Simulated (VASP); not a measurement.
Method: PBEsol GGA, VASP's PBE PAW potentials (set 64) (plane waves; VASP 6.6.1).

VASP ran on this input.

File KPOINTS:
```
Automatic
0
Gamma
 6 6 4
0 0 0
```

### INCAR
```
SYSTEM = Si
PREC = Accurate
ENCUT = 500
EDIFF = 1E-6
NELM = 100
ALGO = Normal
LREAL = .FALSE.
LASPH = .TRUE.
ISMEAR = 0
SIGMA = 0.05
GGA = PS
LWAVE = .FALSE.
LCHARG = .FALSE.
IBRION = 2
ISIF = 3
NSW = 30
EDIFFG = -0.01
LATTICE_CONSTRAINTS = .FALSE. .FALSE. .TRUE.
```

### POSCAR
```
Si
1
    3.9308441460     0.0000000000     0.0000000000
    0.0000000000     3.8537687706     0.0000000000
    0.0000000000     0.0000000000     5.3681033969
Si
4
Direct
  0.0000000000   0.0000000000   0.0000000000
  0.5000000000   0.0000000000   0.2500000000
  0.5000000000   0.5000000000   0.5000000000
  0.0000000000   0.5000000000   0.7500000000
```

POTCAR, in this order: Si (PBE.64 set). Program: vasp_std.

Output

### OSZICAR
```
       N       E                     dE             d eps       ncg     rms          rms(c)
DAV:   1     0.294954392839E+02    0.29495E+02   -0.59025E+03  1152   0.103E+03
DAV:   2    -0.209895181411E+02   -0.50485E+02   -0.46507E+02  1612   0.140E+02
DAV:   3    -0.233426076863E+02   -0.23531E+01   -0.23154E+01  1476   0.285E+01
DAV:   4    -0.233802392959E+02   -0.37632E-01   -0.37560E-01  1396   0.453E+00
DAV:   5    -0.233811623885E+02   -0.92309E-03   -0.92273E-03  1440   0.618E-01    0.690E+00
DAV:   6    -0.230832272809E+02    0.29794E+00   -0.14137E-01  1328   0.208E+00    0.414E+00
DAV:   7    -0.229467490501E+02    0.13648E+00   -0.27391E-01  1316   0.295E+00    0.241E-01
DAV:   8    -0.229478364780E+02   -0.10874E-02   -0.15210E-02  1356   0.838E-01    0.974E-02
DAV:   9    -0.229479580180E+02   -0.12154E-03   -0.50600E-04  1404   0.157E-01    0.796E-02
DAV:  10    -0.229480050145E+02   -0.46997E-04   -0.95053E-05  1332   0.625E-02    0.201E-02
DAV:  11    -0.229480043364E+02    0.67816E-06   -0.16520E-06  1080   0.101E-02
   1 F= -.22948004E+02 E0= -.22948004E+02  d E =-.229480E+02
       N       E                     dE             d eps       ncg     rms          rms(c)
DAV:   1    -0.229501828563E+02   -0.21778E-02   -0.82452E-02  1272   0.188E+00    0.117E-01
DAV:   2    -0.229506148667E+02   -0.43201E-03   -0.46926E-03  1392   0.462E-01    0.480E-02
DAV:   3    -0.229505943188E+02    0.20548E-04   -0.72407E-05  1332   0.708E-02    0.267E-02
DAV:   4    -0.229505839855E+02    0.10333E-04   -0.26805E-05  1324   0.349E-02    0.443E-03
DAV:   5    -0.229505837835E+02    0.20198E-06   -0.37396E-06  1208   0.145E-02
   2 F= -.22950584E+02 E0= -.22950583E+02  d E =-.257945E-02
       N       E                     dE             d eps       ncg     rms          rms(c)
DAV:   1    -0.229507421140E+02   -0.15813E-03   -0.33211E-03  1256   0.378E-01    0.228E-02
DAV:   2    -0.229507595243E+02   -0.17410E-04   -0.18591E-04  1392   0.926E-02    0.959E-03
DAV:   3    -0.229507587775E+02    0.74678E-06   -0.28774E-06  1168   0.142E-02
   3 F= -.22950759E+02 E0= -.22950758E+02  d E =-.275444E-02
```

OUTCAR:
```
------------------------ aborting loop because EDIFF is reached ----------------------------------------
  FORCE on cell =-STRESS in cart. coord.  units (eV):
  Direction    XX          YY          ZZ          XY          YZ          ZX
  --------------------------------------------------------------------------------------
  Total       -1.6702964     -0.2264513      0.0050072      0.0000000      0.0000000      0.0000000
  in kB      -32.8741805     -4.4569346      0.0985495      0.0000000      0.0000000      0.0000000
  external PRESSURE =     -12.4108552 kB  Pullay stress =       0.0000000 kB
  volume of cell :       81.40
      direct lattice vectors                 reciprocal lattice vectors
     3.930844146  0.000000000  0.000000000     0.254398283  0.000000000  0.000000000
     0.000000000  3.853768771  0.000000000     0.000000000  0.259486248  0.000000000
     0.000000000  0.000000000  5.373753159     0.000000000  0.000000000  0.186089679
 POSITION                                       TOTAL-FORCE (eV/Angst)
 -----------------------------------------------------------------------------------
      0.00000      0.00000      0.00723         0.000000      0.000000     -0.000501
      1.96542      0.00000      1.33621         0.000000      0.000000      0.000501
      1.96542      1.92688      2.69410         0.000000     -0.000000     -0.000501
      0.00000      1.92688      4.02309         0.000000      0.000000      0.000501
 -----------------------------------------------------------------------------------
    total drift:                                0.000000      0.000000      0.000000
  FREE ENERGIE OF THE ION-ELECTRON SYSTEM (eV)
  ---------------------------------------------------
  free  energy   TOTEN  =       -22.9507587775 eV

  energy  without entropy=      -22.9507577862  energy(sigma->0) =      -22.95075828

 reached required accuracy - stopping structural energy minimisation
```
(Selected blocks of OUTCAR.)

CONTCAR:
```
Si
   1.00000000000000
     3.9308441460000001    0.0000000000000000    0.0000000000000000
     0.0000000000000000    3.8537687705999999    0.0000000000000000
     0.0000000000000000    0.0000000000000000    5.3737531588950525
  Si
     4
Direct
     0.0000000000000000    0.0000000000000000    0.0013449530528377
     0.5000000000000000    0.0000000000000000    0.2486550469471623
     0.5000000000000000    0.5000000000000000    0.5013449530528378
     0.0000000000000000    0.5000000000000000    0.7486550469471622
```

The compound is Si in the diamond structure. This cell is a bulk model of a film (no vacuum), held at a nominal in-plane strain of +2 % and +0 %. The 6 × 6 4-point mesh of this tetragonal-type cell doesn't keep diamond's cubic symmetry, so the relaxed c and the small stress along y carry a mesh error that can be as large as the strain's own effect on them. Converge the k-mesh before reading a Poisson contraction from c. Symmetry was kept, so distortions that lower it aren't found.
